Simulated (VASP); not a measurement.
Computed with PBE GGA, VASP's PBE PAW potentials (set 64) (plane waves; VASP).

The input files of a VASP run:

### POSCAR
```
V
1.0
 -1.5163769806   1.5163769806   1.4939674686
  1.5163769806  -1.5163769806   1.4939674686
  1.5163769806   1.5163769806  -1.4939674686
V
1
Direct
  0.0000000000   0.0000000000   0.0000000000
```

**INCAR**
```
# general
SYSTEM  = V
PREC    = Accurate
ENCUT   = 480   # plane-wave cut-off (eV)
LREAL   = .FALSE.   # projection in real space or not
LASPH   = .TRUE.   # aspherical one-centre terms

# electronic loop
EDIFF   = 1E-7
NELM    = 100   # most electronic steps
ALGO    = Normal
LMAXMIX = 4   # l cut-off of mixed one-centre charges

# smearing
ISMEAR  = 1   # Methfessel-Paxton
SIGMA   = 0.1   # width (eV)

# functional
GGA     = PE   # PBE

# ions
ISIF    = 2   # forces and stress, cell fixed

# output
LWAVE   = .FALSE.
LCHARG  = .FALSE.
```

**KPOINTS**
```
Automatic mesh
0
Gamma
16 16 16
0 0 0
```

POTCAR, in this order: V_sv (PBE.64 set). Program: vasp_std.

Output of the run:

File OSZICAR:
```
       N       E                     dE             d eps       ncg     rms          rms(c)
DAV:   1     0.813298081043E+02    0.81330E+02   -0.70690E+03  6990   0.134E+03
DAV:   2    -0.902771751242E+01   -0.90358E+02   -0.88613E+02  7192   0.357E+02
DAV:   3    -0.104122493413E+02   -0.13845E+01   -0.13624E+01  7378   0.518E+01
DAV:   4    -0.104213096332E+02   -0.90603E-02   -0.90577E-02  7098   0.437E+00
DAV:   5    -0.104214087487E+02   -0.99115E-04   -0.99116E-04  7260   0.461E-01    0.178E+01
DAV:   6    -0.901149643801E+01    0.14099E+01   -0.58567E+00  7012   0.359E+01    0.150E+00
DAV:   7    -0.899345446787E+01    0.18042E-01   -0.20467E-02  7030   0.227E+00    0.882E-01
DAV:   8    -0.898491158194E+01    0.85429E-02   -0.66082E-03  7050   0.139E+00    0.572E-02
DAV:   9    -0.898495652210E+01   -0.44940E-04   -0.60547E-05  7024   0.130E-01    0.318E-02
DAV:  10    -0.898496119852E+01   -0.46764E-05   -0.63982E-06  7042   0.300E-02    0.196E-03
DAV:  11    -0.898496179188E+01   -0.59336E-06   -0.18295E-07  6296   0.661E-03    0.817E-04
DAV:  12    -0.898496200381E+01   -0.21193E-06   -0.23671E-08  3510   0.265E-03    0.312E-04
DAV:  13    -0.898496205151E+01   -0.47708E-07   -0.36904E-09  3512   0.904E-04
   1 F= -.89849621E+01 E0= -.89847083E+01  d E =-.761162E-03
```

File OUTCAR:
```
------------------------ aborting loop because EDIFF is reached ----------------------------------------
  FORCE on cell =-STRESS in cart. coord.  units (eV):
  Direction    XX          YY          ZZ          XY          YZ          ZX
  --------------------------------------------------------------------------------------
  Total       -0.3482689     -0.3482689     -0.2361633      0.0000000      0.0000000     -0.0000000
  in kB      -40.6078336    -40.6078336    -27.5364188      0.0000000      0.0000000     -0.0000000
  external PRESSURE =     -36.2506954 kB  Pullay stress =       0.0000000 kB
  volume of cell :       13.74
      direct lattice vectors                 reciprocal lattice vectors
    -1.516376981  1.516376981  1.493967469     0.000000000  0.329733309  0.334679309
     1.516376981 -1.516376981  1.493967469     0.329733309  0.000000000  0.334679309
     1.516376981  1.516376981 -1.493967469     0.329733309  0.329733309  0.000000000
 POSITION                                       TOTAL-FORCE (eV/Angst)
 -----------------------------------------------------------------------------------
      0.00000      0.00000      0.00000         0.000000     -0.000000      0.000000
 -----------------------------------------------------------------------------------
    total drift:                                0.000000     -0.000000      0.000000
  FREE ENERGIE OF THE ION-ELECTRON SYSTEM (eV)
  ---------------------------------------------------
  free  energy   TOTEN  =        -8.9849620515 eV

  energy  without entropy=       -8.9842008893  energy(sigma->0) =       -8.98470833
```
(Selected blocks of OUTCAR.)

The compound is V in the bcc structure. This cell was strained or had an atom moved on purpose. The run is not spin-polarised, so no magnetic state was tried.
